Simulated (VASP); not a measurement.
Computed with r2SCAN meta-GGA, VASP's PBE PAW potentials (set 64) (plane waves; VASP).

Input for VASP

POSCAR:
```
ScCuS2
1
    3.7377573058     0.0000000000     0.0000000000
   -1.8688786529     3.2369927822     0.0000000000
    0.0000000000     0.0000000000     5.9876317424
Sc Cu S
1 1 2
Direct
  0.0000000000   0.0000000000   0.0024867182
  0.3333330000   0.6666670000   0.4007643737
  0.6666670000   0.3333330000   0.2617722176
  0.3333330000   0.6666670000   0.7777666905
```

KPOINTS:
```
Automatic
0
Gamma
  12 12 7
```

### INCAR
```
SYSTEM = ScCuS2
PREC = Accurate; ENCUT = 400; LREAL = .FALSE.
LASPH = .TRUE.; NBANDS = 63
EDIFF = 1E-7; NELM = 100; ALGO = Normal
LMAXMIX = 4; LMIXTAU = .TRUE.
ISMEAR = 0; SIGMA = 0.01
METAGGA = R2SCAN
LWAVE = .FALSE.; LCHARG = .FALSE.; NEDOS = 1001
LOPTICS = .TRUE.; LPEAD = .TRUE.; CSHIFT = 0.1
```

POTCAR, in this order: Sc_sv Cu S (PBE.64 set). Program: vasp_std.

Output

OSZICAR:
```
       N       E                     dE             d eps       ncg     rms          rms(c)
DAV:   1     0.253534787767E+03    0.25353E+03   -0.96143E+03 15767   0.510E+02
DAV:   2    -0.199213408026E+02   -0.27346E+03   -0.24176E+03 14743   0.181E+02
DAV:   3    -0.528453441059E+02   -0.32924E+02   -0.29784E+02 15707   0.586E+01
DAV:   4    -0.538819599607E+02   -0.10366E+01   -0.10296E+01 17699   0.117E+01
DAV:   5    -0.539032619251E+02   -0.21302E-01   -0.21296E-01 17917   0.173E+00    0.148E+01
DAV:   6    -0.478261689246E+02    0.60771E+01   -0.80666E+00 18751   0.429E+01    0.985E+00
DAV:   7    -0.440029813085E+02    0.38232E+01   -0.28843E+00 19936   0.343E+01    0.560E+00
DAV:   8    -0.441113072491E+02   -0.10833E+00   -0.29702E-01 17069   0.228E+00    0.347E+00
DAV:   9    -0.441452758247E+02   -0.33969E-01   -0.84973E-02 16874   0.147E+00    0.767E-01
DAV:  10    -0.441923126845E+02   -0.47037E-01   -0.41722E-02 20801   0.206E+00    0.370E-01
DAV:  11    -0.441950696023E+02   -0.27569E-02   -0.93344E-03 20619   0.132E+00    0.310E-01
DAV:  12    -0.441948178000E+02    0.25180E-03   -0.13002E-03 18624   0.367E-01    0.126E-01
DAV:  13    -0.441945012013E+02    0.31660E-03   -0.72444E-04 15901   0.105E-01    0.481E-02
DAV:  14    -0.441952496254E+02   -0.74842E-03   -0.35422E-04 16027   0.896E-02    0.253E-02
DAV:  15    -0.441952659032E+02   -0.16278E-04   -0.36890E-05 16467   0.278E-02    0.251E-02
DAV:  16    -0.441952835839E+02   -0.17681E-04   -0.67849E-06 21280   0.411E-02    0.470E-03
DAV:  17    -0.441952710378E+02    0.12546E-04   -0.41658E-06 16835   0.959E-03    0.303E-03
DAV:  18    -0.441952790858E+02   -0.80480E-05   -0.44360E-07 17449   0.460E-03    0.121E-03
DAV:  19    -0.441952780160E+02    0.10698E-05   -0.25613E-08 14505   0.124E-03    0.760E-04
DAV:  20    -0.441952796101E+02   -0.15941E-05   -0.25395E-08 13146   0.172E-03    0.446E-04
DAV:  21    -0.441952781674E+02    0.14427E-05   -0.89655E-09 10027   0.965E-04    0.234E-04
DAV:  22    -0.441952785745E+02   -0.40706E-06   -0.35116E-09  9303   0.461E-04    0.117E-04
DAV:  23    -0.441952786479E+02   -0.73413E-07   -0.23112E-09  9219   0.380E-04
   1 F= -.44195279E+02 E0= -.44195279E+02  d E =-.192629E-32
 imaginary and real dielectric function
```

**OUTCAR**
```
------------------------ aborting loop because EDIFF is reached ----------------------------------------
  FORCE on cell =-STRESS in cart. coord.  units (eV):
  Direction    XX          YY          ZZ          XY          YZ          ZX
  --------------------------------------------------------------------------------------
  Total       -0.0589143     -0.0589143      0.0822393      0.0000000     -0.0000000      0.0000000
  in kB       -1.3029370     -1.3029370      1.8187872      0.0000000     -0.0000000      0.0000000
  external PRESSURE =      -0.2623623 kB  Pullay stress =       0.0000000 kB
  volume of cell :       72.44
      direct lattice vectors                 reciprocal lattice vectors
     3.737757306  0.000000000  0.000000000     0.267540110  0.154464354  0.000000000
    -1.868878653  3.236992782  0.000000000     0.000000000  0.308928709  0.000000000
     0.000000000  0.000000000  5.987631742     0.000000000  0.000000000  0.167010939
 POSITION                                       TOTAL-FORCE (eV/Angst)
 -----------------------------------------------------------------------------------
      0.00000      0.00000      0.01489        -0.000000     -0.000000     -0.009262
     -0.00000      2.15800      2.39963        -0.000000      0.000000     -0.003608
      1.86888      1.07900      1.56740         0.000000      0.000000      0.012076
     -0.00000      2.15800      4.65698         0.000000     -0.000000      0.000794
 -----------------------------------------------------------------------------------
    total drift:                                0.000764     -0.000441     -0.010488
  FREE ENERGIE OF THE ION-ELECTRON SYSTEM (eV)
  ---------------------------------------------------
  free  energy   TOTEN  =       -44.1952786479 eV

  energy  without entropy=      -44.1952786479  energy(sigma->0) =      -44.19527865

 plasma frequency squared (from intraband transitions) (eV^2)
  --------------------------------------------------------------------------------------
       0.000       0.000       0.000
       0.000       0.000       0.000
       0.000       0.000       0.000

 plasma frequency squared (from interband transitions, int dw w eps(2)(w)) (eV^2)
  --------------------------------------------------------------------------------------
     434.747       0.000       0.000      -0.000      -0.000      -0.000
       0.000       0.000     434.747       0.000       0.000       0.000
      -0.000       0.000       0.000      -0.000     434.953       0.000
```
(Selected blocks of OUTCAR.)

The dielectric response may not be converged in the k-mesh; for small gaps it tends to come out too large.

The structure comes from a computed database's ScCuS2 entry (P3m1); how it stands against other phases isn't given here. It was relaxed first.
